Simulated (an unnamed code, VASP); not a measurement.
# Mo (111) in two plane-wave programs, part 2 of 2

Wanted: the spread between two codes on one cell, functional and k mesh. The cell is taken from a series of runs on this material, whose earlier steps may have relaxed, scaled, displaced or heated it; both programs get it as it stands.

VASP 6.6.1 and the unnamed code.

So far: Starting point; VASP: single point, PBEsol; the unnamed code: single point, PBEsol.

## Step 4: Differences

Known differences besides the potentials themselves: the cutoff is 420 eV in the unnamed code and 400 eV in VASP; the unnamed code makes its cores anew for this functional, VASP keeps those of its PBE data sets. Total energies have different zeros and are not compared.

The two programs side by side:

| quantity | unnamed code | VASP | difference |
| --- | --- | --- | --- |
| work function, lower of the two faces (eV) | 3.79 | 3.79 | 0.00 |
| work function, higher of the two faces (eV) | 3.79 | 3.79 | 0.00 |

Where the cell holds vacuum, a pressure given here is an average over it and none of the material.

## Step 5: unnamed code: single point, RPBE

A single point takes one fixed geometry, so differences don't come from the geometry; what else differs is listed under the comparison.

The cell is taken from a series of runs on this material, whose earlier steps may have relaxed, scaled, displaced or heated it; both programs get it as it stands.

Contents of input.yaml:

```yaml
crystal:
  lattice:
    - [4.4547727215, 0.0, 0.0]
    - [2.2273863607, 3.8579463449, 0.0]
    - [0.0, 0.0, 27.0932667397]
  atoms:
    - { symbol: Mo, position: [0.6666666667, 0.6666666667, 0.3321858559] }
    - { symbol: Mo, position: [0.0, 0.0, 0.3657486847] }
    - { symbol: Mo, position: [0.3333333333, 0.3333333333, 0.3993115135] }
    - { symbol: Mo, position: [0.6666666667, 0.6666666667, 0.4328743423] }
    - { symbol: Mo, position: [0.0, 0.0, 0.4664371712] }
    - { symbol: Mo, position: [0.3333333333, 0.3333333333, 0.5] }
    - { symbol: Mo, position: [0.6666666667, 0.6666666667, 0.5335628288] }
    - { symbol: Mo, position: [0.0, 0.0, 0.5671256577] }
    - { symbol: Mo, position: [0.3333333333, 0.3333333333, 0.6006884865] }
    - { symbol: Mo, position: [0.6666666667, 0.6666666667, 0.6342513153] }
    - { symbol: Mo, position: [0.0, 0.0, 0.6678141441] }
kpoints:
  mp_grid: { grid: [11, 11, 1] }
hamiltonian:
  xc: rpbe
scf:
  occupations: { method: fermi_dirac, width: 0.1 }
  convergence: { dr2_threshold: 1.0e-09 }
efield:
  axis: 3
  dipole_correction: true
  ramp_position: 0.97
  ramp_width: 0.06
output:
  write_potential: true
  write_density: true
  volumetric_format: npy
```

Started as:

```console
$ dft run input.yaml --threads 4 --pin off --max-ram 6144MiB --backend cpu --events-out ev --progress --plain --runs-dir out
```

Numbers of over 12 decimals in the logs are rounded to 6 here.

Output:

```text
[...]
Crystal: 11 atoms, lattice volume = 465.632 Å³
Basis set: ecut = 420 eV, 9133 PW (Γ)
Bands: 93, of which v1, the nominal top of the filled ones, is band 77 counted from 1 (76 counted from 0)
Symmetry: 6 space group operations
k-points: 16 of 121 (time reversal used)
[...]
k-point 0: bands = [... 73 lower, 4.3892, 4.3892, 4.6432, 5.0782, 5.7963, 6.0520, 6.8032, 6.8032, ... 12 higher]
  k-point 1: bands = [... 73 lower, 4.4838, 4.4850, 4.6660, 5.1234, 5.8205, 6.0544, 6.7055, 6.7446, ... 12 higher]
  k-point 2: bands = [... 73 lower, 4.7376, 4.7763, 4.9498, 5.2930, 5.9014, 6.0157, 6.2849, 6.5916, ... 12 higher]
  k-point 15: bands = [... 73 lower, 4.9895, 5.0084, 5.2446, 5.4139, 5.7914, 5.8009, 6.0663, 6.1938, ... 12 higher]
[key lines of the parts left out:]
SCF converged after 11 iterations
Free energy (F): -54586.740863 eV
Fermi energy:    5.604896 eV
Dipole field:    D = -0.000000 V/Å  (p = -0.000001 e·Å, saw-weighted, corrected)
Work function:   Φ+ = 3.5502 eV   Φ− = 3.5502 eV
```

The job ended after 82 s (4 threads of Arm Neoverse N1, shared host).

## Step 6: VASP: single point, RPBE

The same cell, functional, mesh and smearing now go to VASP, with its own data sets.

Contents of INCAR:

```
SYSTEM = Mo
PREC = Accurate
ENCUT = 400
EDIFF = 1E-06
NELM = 120
ISMEAR = -1
SIGMA = 0.1
LREAL = .FALSE.
ALGO = Normal
GGA = RP
NBANDS = 95
LASPH = .TRUE.
LORBIT = 11
LWAVE = .FALSE.
LCHARG = .FALSE.
ISIF = 2
LDIPOL = .TRUE.
IDIPOL = 3
DIPOL = 0.5 0.5 0.5
LVHAR = .TRUE.
GGA_COMPAT = .FALSE.
NELMDL = -8
KPAR = 2
```

Contents of POSCAR:

```
Mo
1.0
    4.4547727215      0.0000000000      0.0000000000
    2.2273863607      3.8579463449      0.0000000000
    0.0000000000      0.0000000000     27.0932667397
Mo
11
Direct
    0.6666666666      0.6666666667      0.3321858559
    1.0000000000      0.0000000001      0.3657486847
    0.3333333333      0.3333333334      0.3993115135
    0.6666666666      0.6666666667      0.4328743423
    1.0000000000      0.0000000001      0.4664371712
    0.3333333333      0.3333333334      0.5000000000
    0.6666666666      0.6666666667      0.5335628288
    1.0000000000      0.0000000001      0.5671256577
    0.3333333333      0.3333333334      0.6006884865
    0.6666666666      0.6666666667      0.6342513153
    1.0000000000      0.0000000001      0.6678141441
```

Contents of KPOINTS:

```
Automatic mesh
0
Gamma
11 11 1
0 0 0
```

Potentials, in the order of the species: Mo_sv (PBE family, release 64).

Started as:

```console
$ mpirun -np 2 vasp_std
```

Output:

```text
[banner, memory and clock lines left out]
running    2 mpi-ranks, on    1 nodes
[...]
[... a notice as in an earlier step ...]

 LDA part: xc-table for (Slater+PW92), standard interpolation
 POSCAR, INCAR and KPOINTS ok, starting setup
[...]
entering main loop
       N       E                     dE             d eps       ncg     rms          rms(c)
DAV:   1     0.140855907593E+04    0.14086E+04   -0.90264E+04  4080   0.122E+03
DAV:   2    -0.631496748766E+02   -0.14717E+04   -0.14284E+04  3499   0.413E+02
DAV:   3    -0.115336478980E+03   -0.52187E+02   -0.50221E+02  4058   0.658E+01
DAV:   4    -0.117254647496E+03   -0.19182E+01   -0.18754E+01  4024   0.942E+00
[...]
DAV:  32    -0.107442396281E+03   -0.51059E-05   -0.21461E-07  2136   0.573E-04    0.373E-04
DAV:  33    -0.107442397683E+03   -0.14025E-05   -0.73349E-08  2080   0.353E-04    0.117E-04
DAV:  34    -0.107442397995E+03   -0.31191E-06   -0.18184E-08  1968   0.289E-04
   1 F= -.10744240E+03 E0= -.10727387E+03  d E =-.337064E+00
```

OUTCAR, selected parts (step 6):

```text
  Total       -6.8459421     -6.8459421     -5.1446491      0.0000000      0.0000000      0.0000000
  in kB      -23.5559541    -23.5559541    -17.7020367      0.0000000      0.0000000      0.0000000
  external PRESSURE =     -21.6046483 kB  Pullay stress =       0.0000000 kB

 POSITION                                       TOTAL-FORCE (eV/Angst)
 -----------------------------------------------------------------------------------
      4.45477      2.57196      9.00000        -0.000000     -0.000000      1.727859
      0.00000      0.00000      9.90933        -0.000000     -0.000000     -0.097080
      2.22739      1.28598     10.81865         0.000000     -0.000000     -1.198043
      4.45477      2.57196     11.72798        -0.000000     -0.000000     -1.075650
      0.00000      0.00000     12.63731         0.000000     -0.000000     -0.324557
      2.22739      1.28598     13.54663         0.000000     -0.000000     -0.000000
      4.45477      2.57196     14.45596        -0.000000      0.000000      0.324557
      0.00000      0.00000     15.36529         0.000000      0.000000      1.075650
      2.22739      1.28598     16.27461        -0.000000      0.000000      1.198043
      4.45477      2.57196     17.18394         0.000000      0.000000      0.097080
      0.00000      0.00000     18.09327         0.000000     -0.000000     -1.727859
 -----------------------------------------------------------------------------------
    total drift:                                0.000001     -0.000004      0.000001

  FREE ENERGIE OF THE ION-ELECTRON SYSTEM (eV)
  ---------------------------------------------------
  free  energy   TOTEN  =      -107.4423979954 eV

  energy  without entropy=     -107.1053336300  energy(sigma->0) =     -107.27386581

[... 2 parts as in an earlier step ...]

[... 1 further part left out ...]
[key lines of the parts left out:]
E-fermi :   2.4592
```

## Step 7: Side by side

Compared:

| quantity | unnamed code | VASP | difference |
| --- | --- | --- | --- |
| work function, lower of the two faces (eV) | 3.55 | 3.55 | 0.00 |
| work function, higher of the two faces (eV) | 3.55 | 3.55 | 0.00 |

Where the cell holds vacuum, a pressure given here is an average over it and none of the material.

## Step 8: VASP: single point, LDA

With cell and atoms fixed, the geometry can't cause a difference; cores, projectors, grids and the points listed under the comparison can.

INCAR, as its differences from that of step 6:

```diff
@@ -9,3 +9,3 @@
 ALGO = Normal
-GGA = RP
+GGA = PW92
 NBANDS = 95
```

POSCAR is that of step 6.

KPOINTS is that of step 6.

The projector-augmented-wave data sets are Mo_sv (LDA family, release 64).

Started as:

```console
$ mpirun -np 2 vasp_std
```

Output:

```text
[banner, memory and clock lines left out]
running    2 mpi-ranks, on    1 nodes
[...]
[... a notice as in an earlier step ...]

 LDA part: xc-table for (Slater(with rela. corr.)+PW92), standard interpolation
 POSCAR, INCAR and KPOINTS ok, starting setup
[...]
entering main loop
       N       E                     dE             d eps       ncg     rms          rms(c)
DAV:   1     0.153958967623E+04    0.15396E+04   -0.88438E+04  3880   0.122E+03
DAV:   2    -0.750411344156E+02   -0.16146E+04   -0.15684E+04  3302   0.437E+02
DAV:   3    -0.133923303984E+03   -0.58882E+02   -0.56525E+02  4140   0.717E+01
DAV:   4    -0.135891134784E+03   -0.19678E+01   -0.19247E+01  3864   0.969E+00
[...]
DAV:  33    -0.124894797914E+03   -0.32852E-05   -0.15447E-07  2185   0.491E-04    0.434E-04
DAV:  34    -0.124894799275E+03   -0.13613E-05   -0.66772E-08  2048   0.561E-04    0.113E-04
DAV:  35    -0.124894799564E+03   -0.28836E-06   -0.17281E-08  1929   0.245E-04
   1 F= -.12489480E+03 E0= -.12472456E+03  d E =-.340472E+00
```

From OUTCAR (step 8):

```text
  Total      -23.0318458    -23.0318458    -18.5548588      0.0000000      0.0000000     -0.0000000
  in kB      -79.2494430    -79.2494430    -63.8447407      0.0000000      0.0000000     -0.0000000
  external PRESSURE =     -74.1145422 kB  Pullay stress =       0.0000000 kB

 POSITION                                       TOTAL-FORCE (eV/Angst)
 -----------------------------------------------------------------------------------
      4.45477      2.57196      9.00000         0.000000      0.000000      2.726826
      0.00000      0.00000      9.90933        -0.000000     -0.000000      0.343152
      2.22739      1.28598     10.81865        -0.000000      0.000000     -0.953617
      4.45477      2.57196     11.72798        -0.000000     -0.000000     -1.037383
      0.00000      0.00000     12.63731         0.000000      0.000000     -0.327137
      2.22739      1.28598     13.54663        -0.000000      0.000000      0.000000
      4.45477      2.57196     14.45596        -0.000000     -0.000000      0.327137
      0.00000      0.00000     15.36529         0.000000      0.000000      1.037383
      2.22739      1.28598     16.27461         0.000000     -0.000000      0.953617
      4.45477      2.57196     17.18394         0.000000      0.000000     -0.343152
      0.00000      0.00000     18.09327        -0.000000     -0.000000     -2.726826
 -----------------------------------------------------------------------------------
    total drift:                                0.000001     -0.000004      0.000001

  FREE ENERGIE OF THE ION-ELECTRON SYSTEM (eV)
  ---------------------------------------------------
  free  energy   TOTEN  =      -124.8947995637 eV

  energy  without entropy=     -124.5543278578  energy(sigma->0) =     -124.72456371

[... 2 parts as in an earlier step ...]

[... 1 further part left out ...]
[key lines of the parts left out:]
E-fermi :   2.0995
```

## Step 9: unnamed code: single point, LDA

The same cell, functional (in two slightly different forms), mesh and smearing now go to the unnamed code, which takes its cutoff from its data sets.

The cell is taken from a series of runs on this material, whose earlier steps may have relaxed, scaled, displaced or heated it; both programs get it as it stands.

input.yaml, as its differences from that of step 5:

```diff
@@ -20,3 +20,4 @@
 hamiltonian:
-  xc: rpbe
+  xc: lda
+  pseudopotentials: { kind: nc }
 scf:
```

Started as:

```console
$ dft run input.yaml --threads 4 --pin off --max-ram 6144MiB --backend cpu --events-out ev --progress --plain --runs-dir out
```

Output:

```text
[...]
Crystal: 11 atoms, lattice volume = 465.632 Å³
Basis set: ecut = 1088.45545 eV, 37783 PW (Γ)
Bands: 93, of which v1, the nominal top of the filled ones, is band 77 counted from 1 (76 counted from 0)
Symmetry: 6 space group operations
k-points: 16 of 121 (time reversal used)
[...]
k-point 0: bands = [... 73 lower, 4.0782, 4.0782, 4.3198, 4.7454, 5.4578, 5.7397, 6.4569, 6.4569, ... 12 higher]
  k-point 1: bands = [... 73 lower, 4.1728, 4.1730, 4.3448, 4.7940, 5.4825, 5.7419, 6.3576, 6.3984, ... 12 higher]
  k-point 2: bands = [... 73 lower, 4.4263, 4.4666, 4.6370, 4.9746, 5.5662, 5.7019, 5.9372, 6.2564, ... 12 higher]
  k-point 15: bands = [... 73 lower, 4.6715, 4.6914, 4.9140, 5.0875, 5.4565, 5.4730, 5.7333, 5.8617, ... 12 higher]
[key lines of the parts left out:]
SCF converged after 12 iterations
Free energy (F): -21055.026788 eV
Fermi energy:    5.282576 eV
Dipole field:    D = -0.000000 V/Å  (p = -0.000001 e·Å, saw-weighted, corrected)
Work function:   Φ+ = 4.0106 eV   Φ− = 4.0106 eV
```

Elapsed: 5 min, on 4 threads of Arm Neoverse N1, shared host.

## Step 10: Differences

What differs besides the data sets and the points named for the pairs above, as far as they apply: the cutoff is 1088.46 eV in the unnamed code and 400 eV in VASP; VASP's log shows a relativistic correction to its local exchange, the unnamed code's none. Total energies have different zeros and are not compared.

Compared:

| quantity | unnamed code | VASP | difference |
| --- | --- | --- | --- |
| work function, lower of the two faces (eV) | 4.01 | 4.00 | +0.01 |
| work function, higher of the two faces (eV) | 4.01 | 4.00 | +0.01 |

Where the cell holds vacuum, a pressure given here is an average over it and none of the material.

## Step 11: Summary of results

| Quantity | Value |
| --- | --- |
| difference in work function, higher of the two faces (single point, PBEsol) | 2.6e-4 eV |
| difference in work function, higher of the two faces (single point, RPBE) | 4.0e-4 eV |
| difference in work function, lower of the two faces (single point, LDA) | 0.0061 eV |

**Reading.** The difference in work function, higher of the two faces is 2.6e-4 eV (single point, PBEsol). 1 further pair of this series is not shown here. How closely two codes agree says nothing of how well the functional describes the real material.

[Lines on the potential files, build, host, timing and source positions are cut from VASP's logs without a mark.]

[Logs are printed without paths, hosts, clocks, repeated set-up lines and the standing remarks that a program may print on its own settings, such as how far it seeks lower states.]

[Hosts, paths, dates, database ids (printed as entryN), source tags and the programs' standing remarks are cut or masked in the printed files.]

[VASP runs that did not converge can be left out without a line of their own.]
